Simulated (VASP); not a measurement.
```
Ni
1.0
    2.48615     0.00000     0.00000
    0.00000     2.48615     0.00000
    0.00000     0.00000    25.53057
Ni
6
Direct
  0.00000   0.50000   0.32786
  0.50000   0.00000   0.39671
  0.00000   0.50000   0.46557
  0.50000   0.00000   0.53443
  0.00000   0.50000   0.60329
  0.50000   0.00000   0.67214
```
Starting moments (μB, in the order of the record's atoms Ni Ni Ni Ni Ni Ni): 0.8 0.8 0.8 0.8 0.8 0.8.

Computed with PBE GGA, VASP's PBE PAW potentials (set 64) (plane waves; VASP). Numerical set-up: PREC = Normal, EDIFF = 1E-5, 400 eV cut-off, 11×11×1 Γ-centred mesh, first-order Methfessel-Paxton smearing of 0.10 eV, potentials Ni.

Task: The ions are relaxed. What does this cell relax into?

Result: 
```
Ni
1.0
    2.48615     0.00000     0.00000
    0.00000     2.48615     0.00000
    0.00000     0.00000    25.53057
Ni
6
Cartesian
  2.48615   1.24307   8.39948
  1.24307   2.48615  10.09868
  0.00000   1.24307  11.88191
  1.24307   2.48615  13.64866
  0.00000   1.24307  15.43188
  1.24307   2.48615  17.13109
``` The cell ends with 3.92 μB, on the sites 0.72 0.65 0.63 0.63 0.65 0.72 μB.

Task: How much energy does the relaxation gain?

Result: The energy (σ→0) changes by -3.4 meV/atom, in 4 ionic steps.

| step | E(σ→0) (eV) | max force (eV/Å) | pressure (GPa) | volume (Å³) |
|---|---|---|---|---|
| 1 | -31.1124 | 0.376 | -1.98 | 157.80 |
| 2 | -31.1289 | 0.162 | -1.75 | 157.80 |
| 3 | -31.1321 | 0.097 | -1.57 | 157.80 |
| 4 | -31.1330 | 0.027 | -1.47 | 157.80 |

The cell is a thin slab with vacuum, built from Ni (fcc): (100) face.
